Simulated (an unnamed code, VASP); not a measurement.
# SnGe in two plane-wave programs, part 2 of 2

Aim: how closely do two programs agree when they are given the same cell, functional and k mesh? The cell is generated by rule, not measured, and may not be a known phase. The cell is taken from a series of runs on this material, whose earlier steps may have relaxed, scaled, displaced or heated it; both programs get it as it stands.

VASP 6.6.1 and the unnamed code.

So far: The structure; VASP: zone-centre phonons, PBEsol.

The structure was built from a prototype and need not be the compound's stable phase.

## (3) the unnamed code: zone-centre phonons, PBEsol

Level of this step: the unnamed code beside VASP: Kohn-Sham DFT, plane waves, PBEsol (unnamed code).

The unnamed code runs on its PAW soft_1 files.

The same cell, functional, mesh and smearing now go to the unnamed code, which takes its cutoff from its data sets.

File input.yaml:

```yaml
crystal:
  lattice:
    - [0.0, 2.8520754066, 2.8520754066]
    - [2.8520754066, 0.0, 2.8520754066]
    - [2.8520754066, 2.8520754066, 0.0]
  atoms:
    - { symbol: Ge, position: [0.0, 0.0, 0.0] }
    - { symbol: Sn, position: [0.5, 0.5, 0.5] }
kpoints:
  mp_grid: { grid: [12, 12, 12] }
hamiltonian:
  xc: pbesol
  pseudopotentials: { kind: paw, paw: { folder: soft_1 }, xc_functional: pbe }
scf:
  occupations: { method: methfessel_paxton, width: 0.2 }
output:
  eigenvalues: true
phonons:
  method: dfpt
  qmesh: [4, 4, 4]
  temperatures: { t_max: 1000, t_step: 50 }
  qpath:
    path:
      - [[0.0, 0.0, 0.0], [0.5, 0.0, 0.5], [0.625, 0.25, 0.625]]
      - [[0.375, 0.375, 0.75], [0.0, 0.0, 0.0], [0.5, 0.5, 0.5], [0.5, 0.25, 0.75], [0.5, 0.0, 0.5]]
    npoints: 10
```

Run with:

```
$ dft run input.yaml --threads 4 --pin off --max-ram 10240MiB --backend cpu --events-out ev --progress --plain --runs-dir out
```

Numbers of over 12 decimals in the logs are rounded to 6 here.

What it wrote:

```text
Engine: dft, aarch64-unknown-linux-gnu
Pseudopotentials: kind: paw
Pseudopotential: Ge, paw, valence charge 14, recommended cutoff 420 eV (normal), soft_1/Ge.paw
Pseudopotential: Sn, paw, valence charge 14, recommended cutoff 420 eV (normal), soft_1/Sn.paw
Functional definition: PBEsol
  exchange = pbesol_x
  correlation = pbesol_c
Crystal: 2 atoms, lattice volume = 46.399 Å³
Basis set: ecut = 420 eV, 893 PW (Γ), exchange–correlation on 54×54×54 points (8 copies of the dense FFT grid, shifted against one another)
Bands: 18, of which v1, the nominal top of the filled ones, is band 14 counted from 1 (13 counted from 0)
Symmetry: 48 space group operations
k-points: 72 of 1728
Non-local potential: Ge, projectors of the file, l = 0: 2, l = 1: 2, l = 2: 3, l = 3: 1
Non-local potential: Sn, projectors of the file, l = 0: 2, l = 1: 2, l = 2: 2, l = 3: 1
PAW form: soft (Blöchl's): semilocal exchange-correlation on the pseudo side does not see the compensation charge
PAW frozen core: Ge, regenerated for the run's functional, and the local potential with it (the file was generated under x = pbe(κ = 0.804, μ = 0.219515), c = pbe(β = 0.066725))
PAW frozen core: Sn, regenerated for the run's functional, and the local potential with it (the file was generated under x = pbe(κ = 0.804, μ = 0.219515), c = pbe(β = 0.066725))
PAW one-centre angular grid: Ge, 590 points (default); XC on 64 Gauss nodes
PAW one-centre angular grid: Sn, 590 points (default); XC on 64 Gauss nodes
Initial density: superposition of atomic densities (chi_scale 0.1, normalization cell, long waves kept (reshape's long-wave potential 0.00 eV rms))
Initial wavefunctions: pseudopotential atomic-orbital guess
Functional: x = pbesol(κ = 0.804, μ = 0.123457), c = pbesol(β = 0.046)
SCF iter   1: F=—  HF=-10203.123760 eV  |F-HF|=—  |Δ(HF+E_count)|=         —  Δρ=1.71e-2  dr2=1.23e-1  ethr=3.10e-3  ⟨swp⟩=5.6  Hψ=6301  notcnv=0
preconditioner: auto → Kerker (q_TF=auto, 2.508 Å⁻¹)  [metal: Δε(μ)=0.085 eV  Ē_g=21.572 eV  σ=0.200 eV  W_gap=0.33  n_scr=14 (ndim 8)  ℏωp=28.8 eV  f_vac=0.000  D(μ)=1.37/eV (n_scr^D=14)]
SCF iter   2: F=—  HF=-10203.107238 eV  |F-HF|=—  |Δ(HF+E_count)|=   1.65e-2  S|Δr|=    0.00e0  Δρ=1.09e-2  dr2=4.79e-2  ethr=4.41e-4  ⟨swp⟩=1.1  Hψ=1883  notcnv=0
SCF iter   3: F=—  HF=-10203.103818 eV  |F-HF|=—  |Δ(HF+E_count)|=   3.42e-3  S|Δr|=    0.00e0  Δρ=2.06e-3  dr2=1.70e-3  ethr=1.71e-4  ⟨swp⟩=2.5  Hψ=2102  notcnv=0
SCF iter   4: F=—  HF=-10203.103242 eV  |F-HF|=—  |Δ(HF+E_count)|=   5.76e-4  S|Δr|=    0.00e0  Δρ=7.19e-4  dr2=2.11e-4  ethr=6.07e-6  ⟨swp⟩=2.0  Hψ=2214  notcnv=0
SCF iter   5: F=—  HF=-10203.103210 eV  |F-HF|=—  |Δ(HF+E_count)|=   3.21e-5  S|Δr|=    0.00e0  Δρ=2.91e-4  dr2=4.07e-5  ethr=7.53e-7  ⟨swp⟩=2.0  Hψ=2291  notcnv=0
SCF iter   6: F=—  HF=-10203.103231 eV  |F-HF|=—  |Δ(HF+E_count)|=   2.11e-5  S|Δr|=    0.00e0  Δρ=6.42e-5  dr2=2.71e-6  ethr=1.45e-7  ⟨swp⟩=2.0  Hψ=1577  notcnv=0
SCF iter   7: F=—  HF=-10203.103229 eV  |F-HF|=—  |Δ(HF+E_count)|=   1.93e-6  S|Δr|=    0.00e0  Δρ=1.00e-5  dr2=4.61e-8  ethr=9.68e-9  ⟨swp⟩=3.0  Hψ=2344  notcnv=0
SCF iter   8: F=—  HF=-10203.103229 eV  |F-HF|=—  |Δ(HF+E_count)|=   1.82e-8  S|Δr|=    0.00e0  Δρ=2.63e-6  dr2=3.47e-9  ethr=1.65e-10  ⟨swp⟩=2.1  Hψ=2283  notcnv=0
SCF iter   9: F=—  HF=-10203.103229 eV  |F-HF|=—  |Δ(HF+E_count)|=  7.95e-10  S|Δr|=    0.00e0  Δρ=5.51e-7  dr2=1.34e-10  ethr=1.24e-11  ⟨swp⟩=2.0  Hψ=1938  notcnv=0
SCF iter  10: F=—  HF=-10203.103229 eV  |F-HF|=—  |Δ(HF+E_count)|=  4.73e-11  S|Δr|=    0.00e0  Δρ=1.00e-7  dr2=4.06e-12  ethr=1.00e-12  ⟨swp⟩=4.5  Hψ=6267  notcnv=0
SCF iter  11: F=-10203.103229 eV  HF=-10203.103229 eV  |F-HF|=1.82e-12  |Δ(HF+E_count)|=  1.82e-12  S|Δr|=    0.00e0  Δρ=1.43e-8  dr2=5.70e-14  ethr=1.00e-12  ⟨swp⟩=5.7  Hψ=4985  notcnv=0
SCF 1 converged in 11 iterations: F = -10203.103229 eV  dr2 = 5.70e-14
  greatest PAW one-centre occupation: 0.998 electrons in one spin orbital (limit 2), on the Ge atom at site 0 (counted from 0), in its partial waves of l = 2
Initial density: read from a saved state, or passed on in memory by an earlier SCF of this step, an earlier step, the calling program or the single point that the run made first
iter 1 solved again at ethr=1.76e-7 eV; its pass at ethr=3.10e-3 eV (dr2=4.92e-5 eV) is discarded
SCF iter   1: F=—  HF=-10203.103227 eV  |F-HF|=—  |Δ(HF+E_count)|=         —  Δρ=1.35e-6  dr2=4.21e-10  ethr=1.76e-7  ⟨swp⟩=2.9  Hψ=9461  notcnv=0
eigensolver tolerance schedule: the retry pair's looser diagonalisation over-reported the residual by 116806.17 of it (diagonalisation noise at an unbounded share of the residual, at the tolerance the schedule requests for it); recorded, not acted on — ethr = c·dr2/N_el stays at c = 1.0e-1
preconditioner: auto → Kerker (q_TF=auto, 2.508 Å⁻¹)  [metal: Δε(μ)=0.041 eV  Ē_g=21.912 eV  σ=0.200 eV  W_gap=0.17  n_scr=14 (ndim 8)  ℏωp=28.8 eV  f_vac=0.000  D(μ)=1.30/eV (n_scr^D=14)]
SCF iter   2: F=—  HF=-10203.103229 eV  |F-HF|=—  |Δ(HF+E_count)|=   2.00e-6  S|Δr|=    0.00e0  Δρ=8.47e-7  dr2=1.80e-10  ethr=1.50e-12  ⟨swp⟩=3.9  Hψ=3557  notcnv=0
SCF iter   3: F=—  HF=-10203.103229 eV  |F-HF|=—  |Δ(HF+E_count)|=  1.86e-10  S|Δr|=    0.00e0  Δρ=5.06e-7  dr2=6.23e-11  ethr=1.00e-12  ⟨swp⟩=3.0  Hψ=2245  notcnv=0
[...]
phonons: the bands overlap, so this run is a metal and interpolates without the dipole-dipole term. If the crystal is really an insulator or semiconductor, its LO-TO splitting is missing
NSCF: frozen V_eff on 72 k-points
NSCF: frozen V_eff on 163 k-points
DFPT response loops at q = (0, 0, 0) (fractional): preconditioner auto → Kerker (q_TF=auto, 2.508 Å⁻¹) (partly filled bands, converged f_vac=0.000); β = 1.00, the filter's whole step (`scf.mixing.beta` (0.50) is not read by the response loops under this deck's `scf.mixing.preconditioner`; to damp them name `kerker` or `kerker_dos`, under which they read `scf.mixing.beta`, and type it under 1.00, their step now; both keys bind the ground state too); Broyden in place of MSR1
NSCF: frozen V_eff on 1872 k-points
DFPT response loops at q = (0, 0, 0.25) (fractional): mixed as the last ones told, above
NSCF: frozen V_eff on 952 k-points
DFPT response loops at q = (0, 0, -0.5) (fractional): mixed as the last ones told, above
NSCF: frozen V_eff on 1020 k-points
DFPT response loops at q = (0, 0.25, 0.25) (fractional): mixed as the last ones told, above
NSCF: frozen V_eff on 3456 k-points
DFPT response loops at q = (0, 0.25, -0.5) (fractional): mixed as the last ones told, above
NSCF: frozen V_eff on 1872 k-points
DFPT response loops at q = (0, 0.25, -0.25) (fractional): mixed as the last ones told, above
NSCF: frozen V_eff on 560 k-points
DFPT response loops at q = (0, -0.5, -0.5) (fractional): mixed as the last ones told, above
NSCF: frozen V_eff on 1020 k-points
DFPT response loops at q = (0.25, -0.5, -0.25) (fractional): mixed as the last ones told, above
SCF converged after 11 iterations
Stability not checked: this state was not tested for a lower state beside it, because cold or Methfessel-Paxton smearing, or corrected tetrahedra, fill the levels in a way that the test cannot read (fill_not_monotonic; see scf.lower_state_search)
Free energy (F): -10203.103229 eV
Harris-Foulkes:  -10203.103229 eV  (|F-HF|=1.82e-12)
Internal energy: -10203.101960 eV  (E = F + TS)
E sigma→0 (E₀):  -10203.102912 eV
Entropy (-TS):   -0.001270 eV (-0.635 meV/atom)
Fermi energy:    10.458772 eV
--- Per-component energies (eV) ---
  E_band       = -204.348665
  E_kinetic    = 260.719412
  E_local      = -3046.018243  (includes V_loc(G=0)·N_el)
  E_nonlocal   = 363.804198
  E_hartree    = 1486.650378
  E_xc         = -196.436319
  E_vxc        = -146.284021  (∫ρ·V_xc dr)
  E_paw        = -6265.317762  (= ΣΔE_a)
  E_vpaw       = -609.871081  (= ΣTr[D̂ρ^β])
  E_aug_tail   = 0.000308  (compensation charges beyond the density's cutoff)
  E_ewald      = -2807.706709
  E_core_change = 1.202777  (= ΣΔE_core)
  E_smearing   = -0.001270  (= −TS)
  E_closure    = -0.000000  (closes the sum)
  Σ components = -10203.103229   (vs F -10203.103229, Δ=0.00e0)
--- Band table (eV; the first three rows and the last of 72) ---
  k-point 0: bands = [... 10 lower, -1.5639, 9.9528, 10.6243, 10.6243, 10.6243, 16.6574, 16.6574, 16.6574]
  k-point 1: bands = [... 10 lower, -1.4697, 8.8264, 10.6277, 10.6277, 11.5020, 16.0968, 16.0968, 16.1704]
  k-point 2: bands = [... 10 lower, -1.1876, 7.3275, 10.6528, 10.6528, 12.2191, 15.0823, 15.0823, 15.4995]
  k-point 71: bands = [... 10 lower, 2.5536, 3.6511, 6.2371, 6.2371, 12.9033, 13.2862, 17.1104, 17.1104]
--- Phonons (Γ-DFPT): 2 representative perturbations + reference (Σ response iterations 6) ---
  ASR residual: 1.485e-5 → 0.000e0 eV/Å²; symmetrization residual: 9.773e-6 eV/Å²
  ASR residual per site (eV/Å²): 1.48e-5 5.27e-6
  Γ frequencies (cm⁻¹): 0.00 0.00 0.00 137.25 137.25 137.25
--- Phonons (arbitrary-q DFPT): 8 irreducible q on the 4×4×4 mesh ---
  q = [0.0000, 0.0000, 0.0000] (star 1, of the zone-centre solve; hermiticity 6.26e-6, symmetrization 4.65e-12): -0.00 0.00 0.00 137.25 137.25 137.25
  q = [0.0000, 0.0000, 0.2500] (star 8, 2 solved perturbations on 936 of 1728 k-point pairs; hermiticity 2.60e-6, symmetrization 4.21e-12): 57.21 57.21 77.83 102.55 102.55 108.73
  q = [0.0000, 0.0000, -0.5000] (star 4, 2 solved perturbations on 476 of 1728 k-point pairs; hermiticity 5.73e-12, symmetrization 3.15e-12): 91.52 91.52 108.55 108.55 115.83 129.42
  q = [0.0000, 0.2500, 0.2500] (star 6, 4 solved perturbations in 1608 linear systems a pass and spin channel, the states on 510 of 1728 k-point pairs; hermiticity 2.58e-6, symmetrization 1.61e-12): 12.26 12.26 95.19 109.02 142.88 142.88
  q = [0.0000, 0.2500, -0.5000] (star 24, 4 solved perturbations in 5328 linear systems a pass and spin channel, the states on 1728 of 1728 k-point pairs; hermiticity 5.98e-6, symmetrization 2.70e-12): 56.14 68.41 74.03 126.33 133.50 148.79
  q = [0.0000, 0.2500, -0.2500] (star 12, 4 solved perturbations in 2892 linear systems a pass and spin channel, the states on 936 of 1728 k-point pairs; hermiticity 6.85e-6, symmetrization 5.60e-12): 35.83 78.66 103.06 103.09 120.20 138.17
  q = [0.0000, -0.5000, -0.5000] (star 3, 4 solved perturbations in 886 linear systems a pass and spin channel, the states on 280 of 1728 k-point pairs; hermiticity 1.19e-5, symmetrization 1.19e-11): -11.47 -11.47 37.85 153.57 153.63 153.63
  q = [0.2500, -0.5000, -0.2500] (star 6, 4 solved perturbations in 1544 linear systems a pass and spin channel, the states on 510 of 1728 k-point pairs; hermiticity 6.30e-6, symmetrization 5.77e-12): 37.29 37.29 97.65 120.29 147.48 147.48
  sum rule: each row above includes the acoustic sum rule's correction from the zone centre's row sums; it moved no ω² by more than (0.24 cm⁻¹)²
  mesh force constants: q→R imaginary residual 7.88e-18; ASR residual 1.485e-5 → 0.000e0 eV/Å²; symmetrization residual 2.665e-15 eV/Å²
  interpolated dispersion: 62 rows × 6 modes
  density of states and harmonic sums: on the 20×20×20 q-mesh, interpolated from the force constants of a 4×4×4 supercell (no non-analytic term)
  largest difference from the sums on the solved wave vectors: F 2.50e-2 eV, S 3.27e-5 and C_V 7.76e-6 eV/K
  zero-point energy: 0.035631 eV/cell   skipped modes (ω ≤ 0): 27, of them read as no rigid motion or as one in doubt: 24 (5.025e-2 modes/cell left out, lowest -18.60 cm⁻¹)   left out of the sums: 8.44e-3 of the cell's modes: C_V's classical limit lies that fraction below 3 k_B per atom; for a crystal, a wire or a layer, F and S can be off by more, and a phonons.interpolated_qmesh denser along its periods is the remedy for the sampling
```

Wall time 4.5 min (4 threads of Arm Neoverse V2, shared host); peak memory 3.4 GiB.

## (4) Differences

Known differences besides the potentials themselves: VASP's run holds the zone centre alone; the cutoff is 420 eV in the unnamed code and 500 eV in VASP; the unnamed code makes its cores anew for this functional, VASP keeps those of its PBE data sets. Total energies have different zeros and are not compared.

Both answers:

```tsv
quantity	unnamed code	VASP	difference
optical mode 1 to 3 (cm⁻¹)	137.2	136.4	+0.64 %
```

Modes are paired by rising frequency, not by their patterns, so a pair may set unlike modes beside each other; they are those without the splitting of longitudinal modes.

## (5) Summary of results

```json
{
  "r.m.s. difference of the optical zone-centre modes, each program's sorted by frequency (zone-centre phonons, PBEsol)": "0.88 cm⁻¹",
  "difference in optical mode 1 to 3 (zone-centre phonons, PBEsol)": "+0.6 %"
}
```

**Reading.** The r.m.s. difference of the optical zone-centre modes, each program's sorted by frequency is 0.88 cm⁻¹ (zone-centre phonons, PBEsol). Among the rows given in per cent, the largest difference of the zone-centre phonons, PBEsol pair is in optical mode 1 to 3, +0.6 %. Such differences can come from data sets, numerical settings and the points named under the comparisons, not from the functional's error against experiment.

[Lines on the potential files, build, host, timing and source positions are cut from VASP's logs without a mark.]

[Logs are printed without paths, hosts, clocks, repeated set-up lines and the standing remarks that a program may print on its own settings, such as how far it seeks lower states.]

[Hosts, paths, dates, database ids (printed as entryN), source tags and the programs' standing remarks are cut or masked in the printed files.]

[VASP runs that did not converge can be left out without a line of their own.]
